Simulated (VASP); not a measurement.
All values below come from rev-vdW-DF2, VASP's PBE PAW potentials (set 64) (plane waves; VASP).

A VASP calculation is set up with these files.

### POSCAR
```
VN
1
    0.0000000000     2.0505644341     2.0505644341
    2.0505644341     0.0000000000     2.0505644341
    2.0505644341     2.0505644341     0.0000000000
V N
1 1
Direct
  0.0000000000   0.0000000000   0.0000000000
  0.5000000000   0.5000000000   0.5000000000
```

KPOINTS:
```
Automatic mesh
0
Gamma
17 17 17
0 0 0
```

**INCAR**
```
SYSTEM=VN
PREC=Accurate; ENCUT=520; LREAL=.FALSE.
LASPH=.TRUE.
EDIFF=1E-7; NELM=100; ALGO=Normal
LMAXMIX=4
ISMEAR=-5
GGA=MK; LUSE_VDW=.TRUE.; AGGAC=0.0
PARAM1=0.1234568; PARAM2=0.7114; ZAB_VDW=-1.8867
ISIF=2
LWAVE=.FALSE.; LCHARG=.TRUE.; LORBIT=11
NEDOS=601
```

POTCAR, in this order: V_sv N (PBE.64 set). Program: vasp_std.

Q: Estimate the energy per atom (σ→0), band gap (on the k-mesh).

A: 
```
Property                                                    Result
------------------------  ----------------------------------------
energy per atom (σ→0)                               -7.864 eV/atom
band gap (on the k-mesh)  none (metal, semimetal or under 0.01 eV)
```

### OSZICAR
```
...
DAV:  10    -0.157290535830E+02    0.77988E-03   -0.57875E-03  4583   0.964E-01    0.318E-01
DAV:  11    -0.157288495965E+02    0.20399E-03   -0.17055E-03  4330   0.540E-01    0.138E-01
DAV:  12    -0.157288192263E+02    0.30370E-04   -0.28256E-04  4350   0.222E-01    0.308E-02
DAV:  13    -0.157288196875E+02   -0.46120E-06   -0.10554E-05  4310   0.472E-02    0.956E-03
DAV:  14    -0.157288200511E+02   -0.36361E-06   -0.81025E-07  4487   0.118E-02    0.153E-03
DAV:  15    -0.157288197807E+02    0.27039E-06   -0.11975E-07  2541   0.548E-03    0.626E-04
DAV:  16    -0.157288197709E+02    0.98134E-08   -0.16979E-08  2145   0.131E-03
   1 F= -.15728820E+02 E0= -.15728820E+02  d E =0.000000E+00
```

The compound is VN in the rock salt structure, which distorts at low temperature. It was relaxed first. The run is not spin-polarised, so no magnetic state was tried. VASP warned that the highest band is occupied, so more bands are needed.
